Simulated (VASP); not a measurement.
**HW2CS4: single point with PBE**

Slab: HW2CS4, a slab with vacuum.

```
W S C H
1.0
     6.36000    0.00000    0.00000
    -3.18000    5.50792    0.00000
     0.00000    0.00000   14.15000
W S C H
4 8 2 2
Direct
  0.97185 0.99054 0.13053
  0.97186 0.49067 0.13054
  0.47184 0.99058 0.13062
  0.47190 0.49063 0.13059
  0.30511 0.15724 0.24157
  0.30526 0.15728 0.01957
  0.30513 0.65722 0.24159
  0.30525 0.65733 0.01958
  0.80531 0.15732 0.24156
  0.80513 0.15725 0.01958
  0.80523 0.65730 0.24159
  0.80514 0.65724 0.01953
  0.55836 0.50406 0.56451
  0.36943 0.41013 0.52132
  0.72593 0.58732 0.60288
  0.20190 0.32692 0.48293
```

The cell was built by a generator and needn't be a form met in nature.

* Program: VASP 6.6.1
* Task: single point
* Functional: PBE
* Potentials or basis: VASP PAW PBE potentials, release 64 (W_sv, S, C, H)
* Cutoff: 520 eV
* k mesh: 2 × 2 × 1
* Occupations: gaussian, width 0.05 eV
* Spin: no spin polarisation
* Dipole correction: no
* Further INCAR settings: LREAL = Auto; ALGO = Fast; EDIFF = 1e-06; NBANDS = 71

```json
{"Largest force": "0.111 eV/Å", "Band gap on the k mesh": "2.36 eV, indirect (least direct gap 2.89 eV)"}
```

Forces on the atoms (eV/Å):
```
W    0.001  0.001  0.000
W    0.001  0.001  0.000
W    0.001  0.001 -0.001
W    0.001  0.000 -0.001
S   -0.001  0.000  0.003
S   -0.001  0.000 -0.003
S   -0.001  0.000  0.003
S   -0.001  0.000 -0.003
S   -0.002 -0.001  0.004
S   -0.001  0.000 -0.003
S   -0.001 -0.001  0.003
S   -0.001  0.000 -0.003
C    0.084  0.046  0.055
C   -0.080 -0.044 -0.053
H   -0.012 -0.007 -0.009
H    0.012  0.006  0.008
```

Levels at points of the mesh, in eV from the valence-band top:
| k point | band 54 | band 55 | band 56 | band 57 | band 58 | band 59 | band 60 | band 61 |
| --- | --- | --- | --- | --- | --- | --- | --- | --- |
| (0.00, 0.00, 0.00) | -0.87 | -0.87 | -0.87 | 0.00 | 2.93 | 2.94 | 2.95 | 2.95 |
| (0.50, 0.00, 0.00) | -0.80 | -0.80 | -0.53 | -0.53 | 2.36 | 2.37 | 2.50 | 2.50 |
| (0.00, 0.50, 0.00) | -0.81 | -0.80 | -0.53 | -0.53 | 2.37 | 2.37 | 2.49 | 2.50 |
| (0.50, 0.50, 0.00) | -0.81 | -0.80 | -0.53 | -0.53 | 2.37 | 2.37 | 2.49 | 2.50 |

It took 6.9 min on 1 thread of AMD EPYC 7R13 Processor (Zen 3), with other jobs on the host, peak memory 0.54 GiB.

Caveat: the k mesh is coarse (spacing up to 0.57 Å⁻¹), so the values aren't converged; the standard files for N, O and F lose accuracy on very short bonds; spin-orbit coupling is left out, which moves the levels of the heavy elements. As with any semilocal functional, this PBE gap is likely too small.
